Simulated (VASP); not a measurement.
# TiAs (F-43m) in VASP: notebook

Aim: see how the results for TiAs move with the level of theory and the settings. Levels: PBE, PBE+U, PBEsol. Tasks: single point.

Program: VASP 6.6.1. These are calculated values, not measurements. Logs are shortened: lines on timing, memory, paths and dates and some standing lists are left out, and cuts for length are marked.

## Step 1: The cell of the first run

The structure is cubic, space group F-43m (No. 216). Conventional cell: a = 5.800 Å, b = 5.800 Å, c = 5.800 Å, α = 90.00°, β = 90.00°, γ = 90.00°. Ti (site symmetry -43m) has 4 As at 2.51 Å within 3.3 Å. As (site symmetry -43m) has 4 Ti at 2.51 Å within 3.3 Å.

## Step 2: Single point, PBE (24.39 Å³/atom)

INCAR reads:

```
  ALGO = Normal
  EDIFF = 1E-6
  ENCUT = 500
  GGA = PE
  GGA_COMPAT = F
  ISIF = 2
  ISMEAR = 0
  LASPH = T
  LCHARG = F
  LREAL = F
  LWAVE = F
  NBANDS = 16
  NELM = 120
  PREC = Accurate
  SIGMA = 0.05
```

KPOINTS reads:

```
k-points
0
Gamma
  12 12 12
```

POSCAR reads:

```
TiAs
1.0
    0.0000000000      2.8998538088      2.8998538088
    2.8998538088      0.0000000000      2.8998538088
    2.8998538088      2.8998538088      0.0000000000
Ti As
1 1
Direct
    0.0000000000      0.0000000000      0.0000000000
    0.2500000000      0.2500000000      0.2500000000
```

Potentials or basis: VASP PAW PBE potentials, release 64 (Ti_sv, As).

Launch:

```sh
> cat potpaw_PBE.64/Ti_sv/POTCAR potpaw_PBE.64/As/POTCAR > POTCAR
> mpirun -np 1 vasp_std > vasp.out
```

OUTCAR:

```text
EDIFF = 1E-6
   ENCUT = 500
   GGA = PE
   ISIF = 2
   ISMEAR = 0
   LASPH = T
   LREAL = F
   NELM = 120
   PREC = Accurate

 ion  position               nearest neighbor table
   1  0.000  0.000  0.000-   2 2.51   2 2.51   2 2.51   2 2.51
   2  0.250  0.250  0.250-   1 2.51   1 2.51   1 2.51   1 2.51

  LATTYP: Found a face centered cubic cell.
 ALAT       =     5.7997076176

  Lattice vectors:

 A1 = (   0.0000000000,   2.8998538088,   2.8998538088)
 A2 = (   2.8998538088,   0.0000000000,   2.8998538088)
 A3 = (   2.8998538088,   2.8998538088,   0.0000000000)

Analysis of symmetry for initial positions (statically):
=====================================================================
 Subroutine PRICEL returns:
 Original cell was already a primitive cell.

 Routine SETGRP: Setting up the symmetry group for a
 face centered cubic supercell.

 Subroutine GETGRP returns: Found 24 space group operations
 (whereof 24 operations were pure point group operations)
 out of a pool of 48 trial point group operations.

The static configuration has the point symmetry T_d .

Analysis of symmetry for dynamics (positions and initial velocities):
=====================================================================
 Subroutine PRICEL returns:
 Original cell was already a primitive cell.

 Routine SETGRP: Setting up the symmetry group for a
 face centered cubic supercell.

 Subroutine GETGRP returns: Found 24 space group operations
 (whereof 24 operations were pure point group operations)
 out of a pool of 48 trial point group operations.

The dynamic configuration has the point symmetry T_d .

 Subroutine INISYM returns: Found 24 space group operations
 (whereof 24 operations are pure point group operations),
 and found     1 'primitive' translations

----------------------------------------------------------------------------------------

                                     Primitive cell

  volume of cell :      48.7706

  direct lattice vectors                    reciprocal lattice vectors
     0.000000000  2.899853809  2.899853809    -0.172422485  0.172422485  0.172422485
     2.899853809  0.000000000  2.899853809     0.172422485 -0.172422485  0.172422485
     2.899853809  2.899853809  0.000000000     0.172422485  0.172422485 -0.172422485

  length of vectors
     4.101012585  4.101012585  4.101012585     0.298644504  0.298644504  0.298644504

[... 73 lines left out ...]
   ICHARG =      2    charge: 1-file 2-atom 10-const
   ISPIN  =      1    spin polarized calculation?
   LNONCOLLINEAR =      F non collinear calculations
   LSORBIT =      F    spin-orbit coupling
   LASPH  =      T    aspherical Exc in radial PAW
   ENCUT  =  500.0 eV  36.75 Ry    6.06 a.u.   7.48  7.48  7.48*2*pi/ulx,y,z
   NELM   =    120;   NELMIN=  2; NELMDL= -5     # of ELM steps
   EDIFF  = 0.1E-05   stopping-criterion for ELM
   LREAL  =      F    real-space projection
   EDIFFG = 0.1E-04   stopping-criterion for IOM
   NSW    =      0    number of steps for IOM
   IBRION =     -1    ionic relax: 0-MD 1-quasi-New 2-CG
   NFREE  =      0    steps in history (QN), initial steepest desc. (CG)
   ISIF   =      2    stress and relaxation
   ISYM   =      2    0-nonsym 1-usesym 2-fastsym
   POTIM  = 0.5000    time-step for ionic-motion
   TEBEG  =    0.0;   TEEND  =   0.0 temperature during run
   PSTRESS=    0.0 pullay stress
   NELECT =      17.0000    total number of electrons
   NUPDOWN=      -1.0000    fix difference up-down
   EMIN   =  10.00;   EMAX   =-10.00  energy-range for DOS
   EFERMI =   0.00;   METHOD = LEGACY
   ISMEAR =     0;   SIGMA  =   0.05  broadening in eV -4-tet -1-fermi 0-gaus
   EFERMI_NEDOS =   21; number of points for ismear=-14 and -15
   IALGO  =     38    algorithm
   IMIX   =      4    mixing-type and parameters
     AMIX     =   0.40;   BMIX     =  1.00
     AMIX_MAG =   1.60;   BMIX_MAG =  1.00
  volume/ion in A,a.u.               =      24.39       164.56
  Fermi-wavevector in a.u.,A,eV,Ry     =   1.152139  2.177228 18.060717  1.327425
  Thomas-Fermi vector in A             =   2.288792
   LORBIT       =      0    0 simple, 1 ext, 2 COOP (PROOUT), +10 PAW based schemes
   GGA     = PE    functional components
   LHFCALC =     F    Hartree Fock is set to
   AEXX    =    0.0000 exact exchange contribution
   IVDW    =     0    specifies the selected vdW correction
   LEPSILON=     F    determine dielectric tensor
   LRPA    =     F    only Hartree local field effects (RPA)
 non-spin polarized calculation
 Gauss-broadening in eV      SIGMA  =   0.05
  energy-cutoff  :      500.00
  volume of cell :       48.77
 maximum number of plane-waves:      1258
 NGX is ok and might be reduce to    30
   NGX = 15   NGY = 15   NGZ = 15

 number of electron      16.9999995 magnetization

 Free energy of the ion-electron system (eV)
  ---------------------------------------------------
  ext. energy  EPLUGINS =         0.00000000
  ---------------------------------------------------
  free energy    TOTEN  =       -13.07166174 eV

  energy without entropy =      -13.06889257  energy(sigma->0) =      -13.07027716

 E-fermi :   4.4736     XC(G=0):  -9.4249

 val. band max:        4.4598008101   @ k =   0.3333   0.1667   0.0000
 cond. band min:       4.4764612438   @ k =  -0.2500   0.3333   0.0833
 fundamental gap:      0.0166604337
 Fermi energy:         4.4736471573

 k-point     1 :       0.0000    0.0000    0.0000
  band No.  band energies     occupation
      1     -53.2023      2.00000
      2     -29.4504      2.00000
      3     -29.4504      2.00000
      4     -29.4504      2.00000
      5      -6.9289      2.00000
      6       1.9914      2.00000
[... 433 lines left out ...]
      3     -29.4586      2.00000
      4     -29.4553      2.00000
      5      -5.9606      2.00000
      6       0.6438      2.00000
[... 8 lines left out ...]
     15      11.8092      0.00000
     16      12.9269      0.00000

 [... further k-points ...]
[... 5 lines left out ...]
  --------------------------------------------------------------------------------------
  -------------------------------------------------------------------------------------
  Total       -0.3699909     -0.3699909     -0.3699909      0.0000000      0.0000000     -0.0000000
  in kB      -12.1546738    -12.1546738    -12.1546738      0.0000000      0.0000000     -0.0000000
  external PRESSURE =     -12.1546738 kB  Pullay stress =       0.0000000 kB

 VOLUME and BASIS-vectors are now :
 -----------------------------------------------------------------------------
  energy-cutoff  :      500.00
  volume of cell :       48.77
      direct lattice vectors                 reciprocal lattice vectors
     0.000000000  2.899853809  2.899853809    -0.172422485  0.172422485  0.172422485
     2.899853809  0.000000000  2.899853809     0.172422485 -0.172422485  0.172422485
     2.899853809  2.899853809  0.000000000     0.172422485  0.172422485 -0.172422485

 POSITION                                       TOTAL-FORCE (eV/Angst)
 -----------------------------------------------------------------------------------
      0.00000      0.00000      0.00000        -0.000000     -0.000000     -0.000000
      1.44993      1.44993      1.44993         0.000000      0.000000      0.000000
 -----------------------------------------------------------------------------------
    total drift:                                0.000000      0.000000      0.000000

  FREE ENERGIE OF THE ION-ELECTRON SYSTEM (eV)
  ---------------------------------------------------
  free  energy   TOTEN  =       -13.0716617417 eV

  energy  without entropy=      -13.0688925692  energy(sigma->0) =      -13.07027716
```

OSZICAR:

```text
N       E                     dE             d eps       ncg     rms          rms(c)
DAV:   1     0.126829065196E+03    0.12683E+03   -0.76930E+03  2304   0.987E+02
DAV:   2    -0.655440542870E+01   -0.13338E+03   -0.12782E+03  2408   0.289E+02
DAV:   3    -0.154680147872E+02   -0.89136E+01   -0.88090E+01  3792   0.736E+01
DAV:   4    -0.156755020126E+02   -0.20749E+00   -0.20733E+00  2536   0.106E+01
DAV:   5    -0.156830491870E+02   -0.75472E-02   -0.75466E-02  3608   0.174E+00    0.100E+01
DAV:   6    -0.133577461849E+02    0.23253E+01   -0.11186E+01  2944   0.342E+01    0.528E+00
DAV:   7    -0.130854790631E+02    0.27227E+00   -0.18661E+00  2360   0.156E+01    0.221E+00
DAV:   8    -0.131248454264E+02   -0.39366E-01   -0.32244E-01  3232   0.613E+00    0.165E+00
DAV:   9    -0.130712220505E+02    0.53623E-01   -0.14755E-01  2528   0.452E+00    0.178E-01
DAV:  10    -0.130716379941E+02   -0.41594E-03   -0.68079E-03  2768   0.779E-01    0.105E-01
DAV:  11    -0.130719045386E+02   -0.26654E-03   -0.77035E-04  3208   0.284E-01    0.116E-01
DAV:  12    -0.130716591606E+02    0.24538E-03   -0.60075E-04  2616   0.283E-01    0.680E-03
DAV:  13    -0.130716612244E+02   -0.20638E-05   -0.21314E-05  2928   0.394E-02    0.353E-03
DAV:  14    -0.130716617417E+02   -0.51734E-06   -0.41104E-07  2488   0.524E-03
   1 F= -.13071662E+02 E0= -.13070277E+02  d E =-.276917E-02
```

stdout:

```text
POSCAR found type information on POSCAR TiAs
 POSCAR found :  2 types and       2 ions
 scaLAPACK will be used
 LDA part: xc-table for (Slater+PW92), standard interpolation
 POSCAR, INCAR and KPOINTS ok, starting setup
 FFT: planning ... GRIDC
 FFT: planning ... GRID_SOFT
 FFT: planning ... GRID
 WAVECAR not read
 entering main loop
```

Run time: 42 s. Hardware: 1 thread of Intel Xeon (Emerald Rapids), shared host; peak memory 0.2 GiB.

What came out:

```
Free energy            : -13.0717 eV
Pressure               : -1.2 GPa
Band gap on the k mesh : zero (an odd number of electrons rules out a gap without spin polarisation)
```

Caveat: an odd number of electrons without spin polarisation forces a metal; a magnetic or distorted state may lie lower.

## Step 3: Single point, PBE (22.59 Å³/atom)

This run uses another cell than the first one, of 22.59 Å³/atom.

INCAR reads:

```
ALGO = Normal
EDIFF = 1E-6
ENCUT = 500
GGA = PE
GGA_COMPAT = F
ISIF = 2
ISMEAR = 0
LASPH = T
LCHARG = F
LREAL = F
LWAVE = F
NBANDS = 16
NELM = 120
PREC = Accurate
SIGMA = 0.05
```

KPOINTS is that of step 2.

POSCAR reads:

```
TiAs
1.0
    0.0000000000      2.8269620808      2.8269620808
    2.8269620808      0.0000000000      2.8269620808
    2.8269620808      2.8269620808      0.0000000000
Ti As
1 1
Direct
    0.0000000000      0.0000000000      0.0000000000
    0.2500000000      0.2500000000      0.2500000000
```

Potentials or basis: VASP PAW PBE potentials, release 64 (Ti_sv, As).

Launch:

```sh
> cat potpaw_PBE.64/Ti_sv/POTCAR potpaw_PBE.64/As/POTCAR > POTCAR
> mpirun -np 1 vasp_std > vasp.out
```

It took 30 s on 1 thread of Intel Xeon 8481C, shared host; peak memory 0.2 GiB.

The run converged. Its results:

| Quantity | Value |
| --- | --- |
| Free energy | -13.0345 eV |
| Pressure | 4.9 GPa |
| Band gap on the k mesh | zero (an odd number of electrons rules out a gap without spin polarisation) |

Levels at points of the mesh, in eV from the Fermi level:
| k point | band 5 | band 6 | band 7 | band 8 | band 9 | band 10 | band 11 | band 12 |
| --- | --- | --- | --- | --- | --- | --- | --- | --- |
| (0.00, 0.00, 0.00) | -11.68 | -2.62 | -2.62 | -2.62 | 0.42 | 0.42 | 3.14 | 4.87 |
| (0.50, 0.00, 0.00) | -10.66 | -4.29 | -2.33 | -2.33 | 0.64 | 0.64 | 0.78 | 3.01 |
| (0.50, 0.50, 0.00) | -10.32 | -4.37 | -1.85 | -1.85 | -0.66 | 0.92 | 0.98 | 1.30 |

Caveat: the cell stands under pressure; an odd number of electrons without spin polarisation forces a metal; a magnetic or distorted state may lie lower.

[end of part 1 of 2]

The gap in the log of VASP goes by the Fermi energy; the results here count the filled bands.